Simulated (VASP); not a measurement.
Method: PBE GGA with D4 dispersion, VASP's PBE PAW potentials (set 64) (plane waves; VASP 6.6.1).

The input files of a VASP run:

### KPOINTS
```
Regular mesh
0
gamma
  12 12 12
```

File POSCAR:
```
As
1.0
  3.5718682463  -1.9137010884  -0.0538502442
  3.5718682463   1.9137010884  -0.0538502442
  2.5943130952   0.0000000000   3.1133474541
As
2
Cart
  2.2449521771  -0.0000000000   0.6929040193
  7.4930974107  -0.0000000000   2.3127429464
```

INCAR:
```
SYSTEM  =  As
PREC  =  Accurate; ENCUT  =  520; LREAL  =  .False.
LASPH  =  .True.
EDIFF  =  1E-7; NELM  =  100; ALGO  =  Normal
LMAXMIX  =  4
ISMEAR  =  1; SIGMA  =  0.1
GGA  =  PE; IVDW  =  13
IBRION  =  2; NSW  =  30; ISIF  =  4
EDIFFG  =  -0.01
LWAVE  =  .False.; LCHARG  =  .False.
```

POTCAR, in this order: As (PBE.64 set). Program: vasp_std.

Output of the run:

**OUTCAR**
```
 ion  position               nearest neighbor table
   1  0.231  0.231  0.231-   2 2.56   2 2.56   2 2.56
   2  0.769  0.769  0.769-   1 2.56   1 2.56   1 2.56
  LATTYP: Found a trigonal (rhomboedric) cell.
 ALAT       =     4.0525787436
 COS(alpha) =     0.5540200914
 Subroutine PRICEL returns:
 Original cell was already a primitive cell.
 Subroutine GETGRP returns: Found 12 space group operations
The static configuration has the point symmetry D_3d.
The dynamic configuration has the point symmetry D_3d.
 Subroutine INISYM returns: Found 12 space group operations
 Subroutine IBZKPT returns following result:
 Found    189 irreducible k-points:

 Following reciprocal coordinates:
            Coordinates               Weight
  0.000000  0.000000  0.000000      1.000000
  0.083333 -0.000000  0.000000      6.000000
  0.166667 -0.000000  0.000000      6.000000
  0.250000 -0.000000  0.000000      6.000000
  0.333333 -0.000000  0.000000      6.000000
  0.416667 -0.000000  0.000000      6.000000
  0.500000 -0.000000  0.000000      3.000000
  0.083333  0.083333  0.000000      6.000000
  0.166667  0.083333  0.000000     12.000000
  0.250000  0.083333  0.000000     12.000000
  0.333333  0.083333  0.000000     12.000000
  0.416667  0.083333  0.000000     12.000000
  0.500000  0.083333  0.000000     12.000000
 -0.416667  0.083333 -0.000000     12.000000
 -0.333333  0.083333 -0.000000     12.000000
 -0.250000  0.083333 -0.000000     12.000000
 -0.166667  0.083333 -0.000000     12.000000
 -0.083333  0.083333  0.000000      6.000000
  0.166667  0.166667  0.000000      6.000000
  0.250000  0.166667  0.000000     12.000000
  0.333333  0.166667  0.000000     12.000000
  0.416667  0.166667  0.000000     12.000000
  0.500000  0.166667  0.000000     12.000000
...
```

**OSZICAR**
```
       N       E                     dE             d eps       ncg     rms          rms(c)
DAV:   1     0.298604428025E+02    0.29860E+02   -0.43060E+03  3402   0.923E+02
DAV:   2    -0.814914458061E+01   -0.38010E+02   -0.36997E+02  5329   0.120E+02
DAV:   3    -0.932958067566E+01   -0.11804E+01   -0.11674E+01  3930   0.260E+01
DAV:   4    -0.933632909221E+01   -0.67484E-02   -0.67457E-02  4300   0.197E+00
DAV:   5    -0.933635077230E+01   -0.21680E-04   -0.21678E-04  3829   0.864E-02    0.312E+00
DAV:   6    -0.933141840930E+01    0.49324E-02   -0.36007E-03  3767   0.518E-01    0.187E+00
DAV:   7    -0.932902195626E+01    0.23965E-02   -0.82042E-03  3556   0.802E-01    0.919E-02
DAV:   8    -0.932914455366E+01   -0.12260E-03   -0.27251E-04  3572   0.124E-01    0.314E-02
DAV:   9    -0.932918476124E+01   -0.40208E-04   -0.57503E-05  3734   0.626E-02    0.794E-03
DAV:  10    -0.932918425378E+01    0.50746E-06   -0.52155E-06  4172   0.150E-02    0.270E-03
DAV:  11    -0.932918414348E+01    0.11030E-06   -0.59916E-07  3556   0.611E-03    0.118E-03
DAV:  12    -0.932918430161E+01   -0.15812E-06   -0.41845E-08  1923   0.156E-03    0.243E-04
DAV:  13    -0.932918432126E+01   -0.19659E-07   -0.10877E-08  1743   0.852E-04
   1 F= -.10231460E+02 E0= -.10231450E+02  d E =-.102315E+02
       N       E                     dE             d eps       ncg     rms          rms(c)
DAV:   1    -0.933105621669E+01   -0.18719E-02   -0.90139E-02  3435   0.184E+00    0.719E-02
DAV:   2    -0.933129457004E+01   -0.23835E-03   -0.28353E-03  3877   0.403E-01    0.407E-02
DAV:   3    -0.933128256246E+01    0.12008E-04   -0.34969E-05  3934   0.422E-02    0.185E-02
DAV:   4    -0.933128387424E+01   -0.13118E-05   -0.11940E-05  3769   0.239E-02    0.415E-03
DAV:   5    -0.933128434799E+01   -0.47375E-06   -0.96322E-07  3590   0.702E-03    0.639E-04
DAV:   6    -0.933128437280E+01   -0.24813E-07   -0.37958E-08  1767   0.169E-03
   2 F= -.10233591E+02 E0= -.10233582E+02  d E =-.213064E-02
       N       E                     dE             d eps       ncg     rms          rms(c)
DAV:   1    -0.933156715961E+01   -0.28281E-03   -0.72344E-02  3434   0.165E+00    0.643E-02
DAV:   2    -0.933175718729E+01   -0.19003E-03   -0.22741E-03  3868   0.360E-01    0.367E-02
DAV:   3    -0.933174728931E+01    0.98980E-05   -0.29467E-05  3951   0.384E-02    0.166E-02
DAV:   4    -0.933174856832E+01   -0.12790E-05   -0.98126E-06  3711   0.216E-02    0.385E-03
DAV:   5    -0.933174900634E+01   -0.43802E-06   -0.79908E-07  3582   0.639E-03    0.577E-04
DAV:   6    -0.933174902849E+01   -0.22142E-07   -0.31887E-08  1741   0.154E-03
   3 F= -.10234085E+02 E0= -.10234079E+02  d E =-.262498E-02
       N       E                     dE             d eps       ncg     rms          rms(c)
DAV:   1    -0.933176459477E+01   -0.15588E-04   -0.12835E-03  3437   0.219E-01    0.855E-03
DAV:   2    -0.933176755633E+01   -0.29616E-05   -0.40323E-05  3868   0.479E-02    0.498E-03
DAV:   3    -0.933176693848E+01    0.61785E-06   -0.53646E-07  3946   0.515E-03    0.225E-03
DAV:   4    -0.933176663480E+01    0.30368E-06   -0.17189E-07  2038   0.291E-03    0.491E-04
DAV:   5    -0.933176658567E+01    0.49132E-07   -0.22338E-08  1710   0.120E-03
   4 F= -.10234100E+02 E0= -.10234093E+02  d E =-.263935E-02
       N       E                     dE             d eps       ncg     rms          rms(c)
DAV:   1    -0.933236827676E+01   -0.60164E-03   -0.19557E-02  3469   0.838E-01    0.667E-02
DAV:   2    -0.933229047165E+01    0.77805E-04   -0.62383E-04  3557   0.176E-01    0.357E-02
DAV:   3    -0.933225402991E+01    0.36442E-04   -0.16697E-04  4400   0.780E-02    0.894E-03
DAV:   4    -0.933225486282E+01   -0.83291E-06   -0.11008E-05  3527   0.266E-02    0.419E-03
DAV:   5    -0.933225502061E+01   -0.15779E-06   -0.11824E-06  3897   0.770E-03    0.675E-04
DAV:   6    -0.933225502877E+01   -0.81558E-08   -0.89137E-08  1796   0.237E-03
   5 F= -.10234514E+02 E0= -.10234487E+02  d E =-.414294E-03
       N       E                     dE             d eps       ncg     rms          rms(c)
DAV:   1    -0.933251844523E+01   -0.26342E-03   -0.14722E-02  3468   0.727E-01    0.578E-02
DAV:   2    -0.933245982830E+01    0.58617E-04   -0.47059E-04  3556   0.153E-01    0.309E-02
DAV:   3    -0.933243232957E+01    0.27499E-04   -0.12573E-04  4351   0.677E-02    0.778E-03
DAV:   4    -0.933243296740E+01   -0.63783E-06   -0.83366E-06  3520   0.231E-02    0.363E-03
DAV:   5    -0.933243309878E+01   -0.13138E-06   -0.89345E-07  3899   0.669E-03    0.587E-04
DAV:   6    -0.933243310470E+01   -0.59151E-08   -0.67747E-08  1735   0.207E-03
   6 F= -.10234626E+02 E0= -.10234583E+02  d E =-.525962E-03
```

OUTCAR:
```
------------------------ aborting loop because EDIFF is reached ----------------------------------------
  Edisp (eV):   -0.90219
  FORCE on cell =-STRESS in cart. coord.  units (eV):
  Direction    XX          YY          ZZ          XY          YZ          ZX
  --------------------------------------------------------------------------------------
  Total      -0.38306    -0.38242    -0.38248     0.00000     0.00000    -0.00020
  in kB     -14.24076   -14.21693   -14.21920     0.00000     0.00000    -0.00735
  external pressure =      -14.23 kB  Pullay stress =        0.00 kB
  volume of cell :       43.10
      direct lattice vectors                 reciprocal lattice vectors
     3.606866563 -1.902935571 -0.036543210     0.137445786 -0.262751933 -0.116338751
     3.606866563  1.902935571 -0.036543210     0.137445786  0.262751933 -0.116338751
     2.634810652 -0.000000000  3.112837438     0.003227094  0.000000000  0.318518791
 POSITION                                       TOTAL-FORCE (eV/Angst)
 -----------------------------------------------------------------------------------
      2.25711     -0.00000      0.69666        -0.000231      0.000000     -0.000071
      7.59143     -0.00000      2.34309         0.000231     -0.000000      0.000071
 -----------------------------------------------------------------------------------
    total drift:                               -0.000000     -0.000000     -0.000000
  FREE ENERGIE OF THE ION-ELECTRON SYSTEM (eV)
  ---------------------------------------------------
  free  energy   TOTEN  =       -10.2346256444 eV

  energy  without entropy=      -10.2344978441  energy(sigma->0) =      -10.23458304

 reached required accuracy - stopping structural energy minimisation
```
(Selected blocks of OUTCAR.)

### CONTCAR
```
As
   1.00000000000000
     3.6068665630640835   -1.9029355709118840   -0.0365432097841674
     3.6068665630640835    1.9029355709118840   -0.0365432097841674
     2.6348106523903745   -0.0000000000000000    3.1128374377840169
  As
     2
Direct
     0.2291820612897273    0.2291820612897273    0.2291820612949089
     0.7708179387102726    0.7708179387102726    0.7708179387050910
```

**OUTCAR**
```
 val. band max:        5.3596461609   @ k =   0.4167   0.0833   0.0833

 cond. band min:       5.4181865602   @ k =   0.3333   0.1667   0.1667


 Fermi energy:         5.3726250691

 k-point     1 :       0.0000    0.0000    0.0000
  band No.  band energies     occupation
      1      -9.4861      2.00000
      2      -0.3474      2.00000
      3       3.0554      2.00000
      4       3.4043      2.00000
      5       3.4043      2.00000
      6       7.3749      0.00000
      7       8.4340      0.00000
      8       8.4340      0.00000
      9      12.0321      0.00000

 k-point     2 :       0.0833   -0.0000    0.0000
  band No.  band energies     occupation
      1      -9.3945      2.00000
      2      -0.6977      2.00000
      3       3.0853      2.00000
      4       3.3526      2.00000
      5       3.4375      2.00000
      6       7.4758      0.00000
      7       8.2224      0.00000
      8       8.3075      0.00000
      9      11.5127      0.00000

 k-point     3 :       0.1667   -0.0000    0.0000
  band No.  band energies     occupation
      1      -9.1211      2.00000
      2      -1.5742      2.00000
      3       3.0009      2.00000
      4       3.2230      2.00000
      5       3.6831      2.00000
      6       7.3377     -0.00000
      7       7.8130      0.00000
      8       7.9219      0.00000
      9      11.1106      0.00000

 k-point     4 :       0.2500   -0.0000    0.0000
  band No.  band energies     occupation
      1      -8.6708      2.00000
      2      -2.7014      2.00000
      3       2.9071      2.00000
      4       3.0692      2.00000
      5       4.0132      2.00000
      6       6.7538     -0.00000
      7       7.2231     -0.00000
      8       7.3984      0.00000
      9      11.5635      0.00000

 k-point     5 :       0.3333   -0.0000    0.0000
  band No.  band energies     occupation
      1      -8.0553      2.00000
      2      -3.8914      2.00000
      3       2.8890      2.00000
...
```

The crystal is elemental As in the a7 structure. It is a semimetal in this run: the sixth band is filled at some k-points and empty at others, so the printed "val. band max" and "cond. band min" only bracket the Fermi energy and don't mark a band gap. This cell is one point of a volume scan, at 1.03 of the reference volume. Symmetry was kept, so distortions that lower it aren't found.
